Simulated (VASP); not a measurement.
VASP runs on Li₂O (antifluorite) share one base input (PBE GGA, plane waves, VASP's PBE PAW potentials (set 64)) and change the settings named in each case.

**POSCAR**
```
Li2O
1
    0.0000000000     2.2447540000     2.3275310000
    2.3520170000     0.0000000000     2.3275310000
    2.3520170000     2.2447540000     0.0000000000
Li O
2 1
Direct
  0.2500000000   0.2500000000   0.2500000000
  0.7500000000   0.7500000000   0.7500000000
 -0.0149530000   0.0149530000   0.0149530000
```

KPOINTS:
```
kpoints
0
G
8 8 8
0 0 0
```

**INCAR**
```
SYSTEM = Li2O
PREC = Accurate
ENCUT = 520
EDIFF = 1E-6
NELM = 100
ALGO = Normal
LREAL = .FALSE.
LASPH = .TRUE.
ISMEAR = 0
SIGMA = 0.05
GGA = PE
LWAVE = .FALSE.
LCHARG = .FALSE.
ISIF = 2
```

POTCAR, in this order: Li_sv O (PBE.64 set). Program: vasp_std.

| change | electronic steps |
|---|---|
| base run | 13 |
| AMIX = 0.05, BMIX = 0.0001, IMIX = 1 (not converged) | 100 |
| AMIX = 0.1, BMIX = 0.0001, IMIX = 4 | 15 |
| AMIX = 0.6, BMIX = 1.0, IMIX = 4 | 12 |
| AMIX = 0.1, BMIX = 3.0, IMIX = 4 | 15 |
| AMIX = 0.1, BMIX = 1.0, IMIX = 4 | 15 |

Left out are runs that ran out of time, are held back, or changed the cell or the kind of run, fixed moments of cells without a moment, rows past the twelfth, gaps on odd meshes, pressures of charged cells and columns that move by less than the noise.

The compound is Li2O in the antifluorite structure. The cell was not relaxed at this level, it is distorted from the ideal structure.
